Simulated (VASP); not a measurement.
Calculation: PBEsol GGA, VASP's PBE PAW potentials (set 64) (plane waves; VASP).

Gaps are without spin-orbit coupling.

Task: Order these relaxed crystals by band gap, smallest first: MgCdTe2, P-4m2 (115); InP, F-43m (216); CsCaF3, Pm-3m (221); MgH2, P4_2/mnm (136).

Result: InP, F-43m (216) (0.57 eV), MgCdTe2, P-4m2 (115) (1.44 eV), MgH2, P4_2/mnm (136) (3.52 eV), CsCaF3, Pm-3m (221) (7.04 eV)
